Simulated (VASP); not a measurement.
# YbPtO (P4/nmm) in VASP: single point with r2SCAN

Aim: the single point of YbPtO with r2SCAN.

Program: VASP 6.6.1. These are calculated values, not measurements. Logs are shortened: lines on timing, memory, paths and dates and some standing lists are left out, and cuts for length are marked.

**1. The crystal as given**

Symmetry: P4/nmm, No. 129, tetragonal system. The conventional cell has a = 3.601 Å, b = 3.601 Å, c = 6.078 Å, α = 90.00°, β = 90.00°, γ = 90.00°. Around Yb (site symmetry 4mm) lie 4 O at 2.08 Å. Around O (site symmetry -4m2) lie 4 Yb at 2.08 Å. Around Pt (site symmetry 4mm) lie 5 Yb at 2.80 to 2.82 Å and 4 O at 2.88 Å and 4 Pt at 3.00 Å.

The cell was built by a generator and needn't be a form met in nature.

**2. Single point, r2SCAN**

File POSCAR:

```
YbPtO
1.0
    3.6008988900      0.0000000000      0.0000000000
    0.0000000000      3.6008988900      0.0000000000
    0.0000000000      0.0000000000      6.0777614000
Yb O Pt
2 2 2
Direct
    0.0000000000      0.5000000000      0.1700000000
    0.5000000000      0.0000000000      0.8300000000
    0.0000000000      0.0000000000      0.0000000000
    0.5000000000      0.5000000000      0.0000000000
    0.0000000000      0.5000000000      0.6300000000
    0.5000000000      0.0000000000      0.3700000000
```

File INCAR.step1:

```
PREC = Accurate ; ENCUT = 520
ISMEAR = -1 ; SIGMA = 0.1
LREAL = False ; LASPH = True
NELM = 100 ; NBANDS = 49
GGA = PE ; ALGO = Normal
EDIFF = 1E-4 ; LWAVE = True
LCHARG = False
```

File INCAR.step2:

```
PREC = Accurate ; ENCUT = 520
EDIFF = 1E-6 ; ISMEAR = -1
SIGMA = 0.1 ; LREAL = False
LASPH = True ; NELM = 100
ALGO = Normal ; ISIF = 2
LWAVE = False ; LCHARG = True
METAGGA = R2SCAN ; LMIXTAU = True
LELF = True ; LVHAR = True
NBANDS = 49 ; ISTART = 1
```

File KPOINTS:

```
Automatic mesh
0
Gamma
  7 7 4
```

Potentials or basis: VASP PAW PBE potentials, release 64 (Yb, O, Pt).

Command:

```console
$ cat potpaw_PBE.64/Yb/POTCAR potpaw_PBE.64/O/POTCAR potpaw_PBE.64/Pt/POTCAR > POTCAR
$ cp INCAR.step1 INCAR
$ mpirun -np 1 vasp_std > vasp.out
$ cp INCAR.step2 INCAR
$ mpirun -np 1 vasp_std > vasp.out
```

OUTCAR:

```text
PREC = Accurate
   ENCUT = 520
   EDIFF = 1E-6
   ISMEAR = -1
   LREAL = False
   LASPH = True
   NELM = 100
   ISIF = 2
   METAGGA = R2SCAN
   ISTART = 1

 ion  position               nearest neighbor table
   1  0.000  0.500  0.170-   3 2.08   4 2.08   3 2.08   4 2.08   5 2.80   6 2.82   6 2.82   6 2.82
                             6 2.82   2 3.28   2 3.28   2 3.28   2 3.28   5 3.28
   2  0.500  0.000  0.830-   3 2.08   4 2.08   4 2.08   3 2.08   6 2.80   5 2.82   5 2.82   5 2.82
                             5 2.82   1 3.28   1 3.28   1 3.28   1 3.28   6 3.28
   3  0.000  0.000  0.000-   1 2.08   2 2.08   1 2.08   2 2.08
   4  0.500  0.500  0.000-   1 2.08   2 2.08   2 2.08   1 2.08
   5  0.000  0.500  0.630-   1 2.80   2 2.82   2 2.82   2 2.82   2 2.82   6 3.00   6 3.00   6 3.00
                             6 3.00   1 3.28
   6  0.500  0.000  0.370-   2 2.80   1 2.82   1 2.82   1 2.82   1 2.82   5 3.00   5 3.00   5 3.00
                             5 3.00   2 3.28

  LATTYP: Found a simple tetragonal cell.
 ALAT       =     3.6008988900
 C/A-ratio  =     1.6878456146

  Lattice vectors:

 A1 = (   3.6008988900,   0.0000000000,   0.0000000000)
 A2 = (   0.0000000000,   3.6008988900,   0.0000000000)
 A3 = (   0.0000000000,   0.0000000000,   6.0777614000)

Analysis of symmetry for initial positions (statically):
=====================================================================
 Subroutine PRICEL returns:
 Original cell was already a primitive cell.

 Routine SETGRP: Setting up the symmetry group for a
 simple tetragonal supercell.

 Subroutine GETGRP returns: Found 16 space group operations
 (whereof  8 operations were pure point group operations)
 out of a pool of 16 trial point group operations.

The static configuration has the point symmetry D_2d.
 The point group associated with its full space group is D_4h.

Analysis of symmetry for dynamics (positions and initial velocities):
=====================================================================
 Subroutine PRICEL returns:
 Original cell was already a primitive cell.

 Routine SETGRP: Setting up the symmetry group for a
 simple tetragonal supercell.

 Subroutine GETGRP returns: Found 16 space group operations
 (whereof  8 operations were pure point group operations)
 out of a pool of 16 trial point group operations.

The dynamic configuration has the point symmetry D_2d.
 The point group associated with its full space group is D_4h.

 Subroutine INISYM returns: Found 16 space group operations
 (whereof  8 operations are pure point group operations),
 and found     1 'primitive' translations

----------------------------------------------------------------------------------------

                                     Primitive cell

  volume of cell :      78.8071

  direct lattice vectors                    reciprocal lattice vectors
     3.600898890  0.000000000  0.000000000     0.277708436  0.000000000  0.000000000
     0.000000000  3.600898890  0.000000000     0.000000000  0.277708436  0.000000000
     0.000000000  0.000000000  6.077761400     0.000000000  0.000000000  0.164534264

  length of vectors
     3.600898890  3.600898890  6.077761400     0.277708436  0.277708436  0.164534264

  position of ions in fractional coordinates (direct lattice)
     0.000000000  0.500000000  0.170000000
     0.500000000  0.000000000  0.830000000
     0.000000000  0.000000000  0.000000000
     0.500000000  0.500000000  0.000000000
     0.000000000  0.500000000  0.630000000
     0.500000000  0.000000000  0.370000000

  ion indices of the primitive-cell ions
   primitive index   ion index
                 1           1
                 2           2
                 3           3
                 4           4
                 5           5
                 6           6

----------------------------------------------------------------------------------------

 KPOINTS: Automatic mesh

Automatic generation of k-mesh.
 Grid dimensions read from file:
 generate k-points for:    7    7    4

 Generating k-lattice:

  Cartesian coordinates                     Fractional coordinates (reciprocal lattice)
     0.039672634  0.000000000  0.000000000     0.142857143  0.000000000  0.000000000
     0.000000000  0.039672634  0.000000000     0.000000000  0.142857143  0.000000000
     0.000000000  0.000000000  0.041133566     0.000000000  0.000000000  0.250000000

  Length of vectors
     0.039672634  0.039672634  0.041133566

  Shift w.r.t. Gamma in fractional coordinates (k-lattice)
     0.000000000  0.000000000  0.000000000

 Subroutine IBZKPT returns following result:
 ===========================================

 Found     30 irreducible k-points:

 Following reciprocal coordinates:
            Coordinates               Weight
  0.000000  0.000000  0.000000      1.000000
  0.142857  0.000000  0.000000      4.000000
  0.285714  0.000000  0.000000      4.000000
  0.428571  0.000000  0.000000      4.000000
  0.142857  0.142857  0.000000      4.000000
  0.285714  0.142857  0.000000      8.000000
[... 16 lines left out ...]
  0.285714  0.000000  0.500000      4.000000
  0.428571  0.000000  0.500000      4.000000
 [... further k-points ...]
   k-points           NKPTS =     30   k-points in BZ     NKDIM =     30   number of bands    NBANDS=     49
   number of dos      NEDOS =    301   number of ions     NIONS =      6
   total plane-waves  NPLWV =  37632
   dimension x,y,z NGX =    28 NGY =   28 NGZ =   48
   dimension x,y,z NGXF=    56 NGYF=   56 NGZF=   96
   ions per type =               2   2   2
   NGX,Y,Z   is equivalent  to a cutoff of  12.93, 12.93, 13.13 a.u.
   NGXF,Y,Z  is equivalent  to a cutoff of  25.85, 25.85, 26.26 a.u.
 SYSTEM =  unknown system
   PREC   = accura    normal or accurate (medium, high low for compatibility)
   ISTART =      1    job   : 0-new  1-cont  2-samecut
   ICHARG =      0    charge: 1-file 2-atom 10-const
   ISPIN  =      1    spin polarized calculation?
   LNONCOLLINEAR =      F non collinear calculations
   LSORBIT =      F    spin-orbit coupling
   LASPH  =      T    aspherical Exc in radial PAW
   ENCUT  =  520.0 eV  38.22 Ry    6.18 a.u.   6.70  6.70 11.30*2*pi/ulx,y,z
   NELM   =    100;   NELMIN=  2; NELMDL=  0     # of ELM steps
   EDIFF  = 0.1E-05   stopping-criterion for ELM
   LREAL  =      F    real-space projection
   EDIFFG = 0.1E-04   stopping-criterion for IOM
   NSW    =      0    number of steps for IOM
   IBRION =     -1    ionic relax: 0-MD 1-quasi-New 2-CG
   NFREE  =      0    steps in history (QN), initial steepest desc. (CG)
   ISIF   =      2    stress and relaxation
   ISYM   =      2    0-nonsym 1-usesym 2-fastsym
   POTIM  = 0.5000    time-step for ionic-motion
   TEBEG  =    0.0;   TEEND  =   0.0 temperature during run
   PSTRESS=    0.0 pullay stress
   NELECT =      80.0000    total number of electrons
   NUPDOWN=      -1.0000    fix difference up-down
   EMIN   =  10.00;   EMAX   =-10.00  energy-range for DOS
   EFERMI =   0.00;   METHOD = LEGACY
   ISMEAR =    -1;   SIGMA  =   0.10  broadening in eV -4-tet -1-fermi 0-gaus
   EFERMI_NEDOS =   21; number of points for ismear=-14 and -15
   IALGO  =     38    algorithm
   IMIX   =      4    mixing-type and parameters
     AMIX     =   0.40;   BMIX     =  1.00
     AMIX_MAG =   1.60;   BMIX_MAG =  1.00
  volume/ion in A,a.u.               =      13.13        88.64
  Fermi-wavevector in a.u.,A,eV,Ry     =   1.645317  3.109199 36.831909  2.707069
  Thomas-Fermi vector in A             =   2.735135
   LORBIT       =      0    0 simple, 1 ext, 2 COOP (PROOUT), +10 PAW based schemes
   METAGGA = R2SCAN    functional components
   LHFCALC =     F    Hartree Fock is set to
   AEXX    =    0.0000 exact exchange contribution
   IVDW    =     0    specifies the selected vdW correction
   LEPSILON=     F    determine dielectric tensor
   LRPA    =     F    only Hartree local field effects (RPA)
 non-spin polarized calculation
  energy-cutoff  :      520.00
  volume of cell :       78.81
 maximum number of plane-waves:      2150
 NGX is ok and might be reduce to    28
   NGX = 13   NGY = 13   NGZ = 23

 number of electron      79.9999983 magnetization

 Free energy of the ion-electron system (eV)
  ---------------------------------------------------
  ext. energy  EPLUGINS =         0.00000000
  ---------------------------------------------------
  free energy    TOTEN  =      -194.46513185 eV

  energy without entropy =     -194.10829113  energy(sigma->0) =     -194.28671149

 E-fermi :   6.1279     XC(G=0): -13.9758

 val. band max:        6.0920195662   @ k =   0.2857   0.0000   0.5000
 cond. band min:       6.1331479848   @ k =   0.4286   0.2857   0.0000
 fundamental gap:      0.0411284185
 Fermi energy:         6.1279239863

 k-point     1 :       0.0000    0.0000    0.0000
  band No.  band energies     occupation
      1     -46.2699      2.00000
      2     -46.1841      2.00000
      3     -19.1155      2.00000
      4     -18.0929      2.00000
      5     -18.0929      2.00000
      6     -17.6942      2.00000
[... 41 lines left out ...]
     48      14.8586      0.00000
     49      15.2362      0.00000

 k-point     2 :       0.1429    0.0000    0.0000
  band No.  band energies     occupation
      1     -46.2630      2.00000
      2     -46.1857      2.00000
      3     -19.1478      2.00000
      4     -18.3236      2.00000
      5     -18.0694      2.00000
      6     -17.7504      2.00000
[... 41 lines left out ...]
     48      14.8588      0.00000
     49      15.0640      0.00000

 k-point     3 :       0.2857    0.0000    0.0000
  band No.  band energies     occupation
      1     -46.2451      2.00000
      2     -46.1915      2.00000
      3     -19.2323      2.00000
      4     -18.7718      2.00000
      5     -18.0057      2.00000
      6     -17.8103      2.00000
[... 1081 lines left out ...]
     48      14.0141      0.00000
     49      15.5868      0.00000

 k-point    24 :       0.4286    0.0000    0.5000
  band No.  band energies     occupation
      1     -46.2228      2.00000
      2     -46.2041      2.00000
      3     -19.2886      2.00000
      4     -19.1461      2.00000
      5     -17.9201      2.00000
      6     -17.8293      2.00000
[... 41 lines left out ...]
     48      13.3437      0.00000
     49      15.5250      0.00000

 [... further k-points ...]
[... 5 lines left out ...]
  --------------------------------------------------------------------------------------
  -------------------------------------------------------------------------------------
  Total       19.3450113     19.3450113     15.4174171      0.0000000      0.0000000      0.0000000
  in kB      393.2910552    393.2910552    313.4416494      0.0000000      0.0000000      0.0000000
  external PRESSURE =     366.6745866 kB  Pullay stress =       0.0000000 kB

 VOLUME and BASIS-vectors are now :
 -----------------------------------------------------------------------------
  energy-cutoff  :      520.00
  volume of cell :       78.81
      direct lattice vectors                 reciprocal lattice vectors
     3.600898890  0.000000000  0.000000000     0.277708436  0.000000000  0.000000000
     0.000000000  3.600898890  0.000000000     0.000000000  0.277708436  0.000000000
     0.000000000  0.000000000  6.077761400     0.000000000  0.000000000  0.164534264

 POSITION                                       TOTAL-FORCE (eV/Angst)
 -----------------------------------------------------------------------------------
      0.00000      1.80045      1.03322         0.000000     -0.000000      1.297203
      1.80045      0.00000      5.04454        -0.000000     -0.000000     -1.297203
      0.00000      0.00000      0.00000        -0.000000      0.000000      0.000000
      1.80045      1.80045      0.00000         0.000000     -0.000000      0.000000
      0.00000      1.80045      3.82899        -0.000000     -0.000000     -2.859234
      1.80045      0.00000      2.24877         0.000000      0.000000      2.859234
 -----------------------------------------------------------------------------------
    total drift:                                0.000000      0.000000      0.000000

  FREE ENERGIE OF THE ION-ELECTRON SYSTEM (eV)
  ---------------------------------------------------
  free  energy   TOTEN  =      -194.4651318522 eV

  energy  without entropy=     -194.1082911311  energy(sigma->0) =     -194.28671149
```

Run time: 8.9 min. Hardware: 1 thread of Intel Xeon Platinum 8488C (Sapphire Rapids), shared host; peak memory 0.27 GiB.

Results:

| Quantity | Value |
| --- | --- |
| Free energy | -194.4651 eV |
| Pressure | 36.7 GPa |
| Largest force | 2.859 eV/Å |
| Band gap on the k mesh | none (metal or under the smearing width) |

Forces on the atoms (eV/Å):
```
Yb   0.000  0.000  1.297
Yb   0.000  0.000 -1.297
O    0.000  0.000  0.000
O    0.000  0.000  0.000
Pt   0.000  0.000 -2.859
Pt   0.000  0.000  2.859
```

Caveat: the pressure on the cell as given is tens of GPa; the PAW data sets were made with another functional, which shifts forces and pressure a little; without U or exact exchange the f levels are misplaced, which can close gaps and shift moments and volumes.
